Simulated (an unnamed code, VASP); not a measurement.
# ZnCuCl6: VASP beside the unnamed code

```
CELL_PARAMETERS angstrom
3.10059 5.37037 0.00000
-3.10059 5.37037 0.00000
0.00000 -3.58024 5.61399
ATOMIC_POSITIONS crystal
Cu 0.50000 0.50000 0.50000
Cl 0.23900 0.61900 0.76000
Cl 0.90200 0.23900 0.76000
Cl 0.61900 0.90200 0.76000
Cl 0.76100 0.38100 0.24000
Cl 0.09800 0.76100 0.24000
Cl 0.38100 0.09800 0.24000
Zn 0.00000 0.00000 0.00000
```

The cell was built by a generator and needn't be a form met in nature.

Alike in both runs: task single point; functional PBEsol; k mesh 4 × 4 × 4; no spin polarisation.

|  | VASP | unnamed code |
| --- | --- | --- |
| version | VASP 6.6.1 | unnamed code |
| potentials or method | VASP PAW PBE potentials, release 64 (Cu, Cl, Zn) | PAW plane waves |
| plane-wave cutoff (eV) | 520 | 420 |
| occupations | fermi-dirac, width 0.1 eV | fermi-dirac |
| valence electrons in the cell | 65 | 73 |

The unnamed code gave:

* gap on the k mesh at the Fermi level (eV): none
* pressure (GPa): -3.2
* largest component of the traceless stress (GPa): 0.69
* rms of the force components (eV/Å): 0.517

Problem. Which values does VASP return?

Solution. gap on the k mesh at the Fermi level (eV): none; pressure (GPa): -3.1; largest component of the traceless stress (GPa): 0.69; rms of the force components (eV/Å): 0.517.

Atom by atom the forces differ by 0.005 eV/Å (rms over components). A gap of «none» marks a metal or a gap that the smearing closes. The two sets of potentials don't hold the same shells in valence. The unnamed code warned: «structure_snapped_to_symmetry».

Caveats: the PAW data sets were made with another functional, which shifts forces and pressure a little (VASP); an odd number of electrons without spin polarisation forces a metal; a magnetic or distorted state may lie lower; the run has no spin polarisation; semilocal functionals often make such compounds metallic where correlation or magnetic order opens a gap, which also shifts bond lengths. With open d or f shells a metallic result of PBEsol can be an artefact of self-interaction; +U or a hybrid may open a gap.

Time and hardware:

|  | VASP | unnamed code |
| --- | --- | --- |
| wall time | not given | 15 s |
| run on | 1 core | 1 thread |
| processor | Intel Xeon 6975P-C (Granite Rapids) | Arm Neoverse N1 |
| launch command | `mpirun -np 1 vasp_std > vasp.out` | `dft run input.yaml --threads 1 --pin off --max-ram 2560MiB --backend cpu --events-out ev --progress --plain --runs-dir out` |

Each run was timed once on a shared host, so it is rough. A time includes anything else that the run computed. The unnamed code was a development build. These times show the scale of the cost.
